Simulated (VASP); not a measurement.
Rb2Sc2SnO4F4 (an interface model): single point with PBE

The system is Rb2Sc2SnO4F4 (an interface model).

```
O Sc Rb Sn F
1.0
    -3.64591    0.00506    0.00463
     1.81791    3.61682   -0.00630
     0.01795    0.01550  -14.11429
O Sc Rb Sn F
4 2 2 1 4
Direct
  0.56857 0.17019 0.52721
  0.91681 0.84718 0.83933
  0.58033 0.14298 0.94931
  0.88978 0.81263 0.63336
  0.24321 0.49420 0.58054
  0.22773 0.53974 0.89221
  0.87912 0.81323 0.43288
  0.58287 0.20507 0.74130
  0.47524 0.67733 0.07775
  0.86934 0.43704 0.31965
  0.23863 0.20018 0.15061
  0.96531 0.64539 0.07081
  0.53762 0.84681 0.22594
```

The cell was built by a generator and needn't be a form met in nature.

```yaml
Program: VASP 6.6.1
Task: single point
Functional: PBE
Potentials_or_basis: VASP PAW PBE potentials, release 64 (O, Sc_sv, Rb_sv, Sn_d, F)
Cutoff: 520 eV
k_mesh: 4 × 4 × 1
Occupations: methfessel-paxton, width 0.15 eV
Spin: no spin polarisation
Dipole_correction: no
Charge: 1
Further_INCAR_settings: ALGO = Fast; EDIFF = 1e-06; NBANDS = 65; NELECT = 105.0
```

```yaml
Largest_force: 7.171 eV/Å
Band_gap_on_the_k_mesh: none (metal or under the smearing width)
```

Forces on the atoms (eV/Å):
```
O    0.139  0.711 -1.396
O   -0.134 -1.751 -1.067
O   -0.354 -0.436 -0.985
O    0.014 -0.479  0.099
Sc   0.004  0.100  0.652
Sc   1.130  0.747  0.881
Rb   0.517  1.320  2.430
Rb  -0.122 -0.722  0.694
Sn  -1.919  2.363 -6.493
F   -0.635 -1.286  0.693
F    0.187  0.805  1.456
F    1.372 -1.010  1.173
F   -0.201 -0.363  1.863
```

Levels at points of the mesh, in eV from the Fermi level:
```
           k point  band 50  band 51  band 52  band 53  band 54  band 55
(0.00, 0.00, 0.00)    -0.52    -0.28    -0.21    -0.12     0.03     2.21
(0.50, 0.00, 0.00)    -0.36    -0.27    -0.13     0.05     0.69     2.09
(0.00, 0.50, 0.00)    -0.30    -0.24    -0.13     0.03     0.19     2.13
(0.50, 0.50, 0.00)    -0.31    -0.12    -0.07    -0.01     0.84     2.19
```

Run time: 11 min on 1 thread of Intel(R) Xeon(R) Platinum 8175M CPU @ 2.50GHz (Skylake/Cascade Lake), on a shared host, peak memory 0.37 GiB.

Caveat: the k mesh is coarse (spacing up to 0.48 Å⁻¹), so the values aren't converged; the cell carries a net charge on a neutralising background, which shifts energy and pressure; the cell is charged against a uniform background, so pressure and absolute levels hang on convention; an odd number of electrons without spin polarisation forces a metal; a magnetic or distorted state may lie lower.
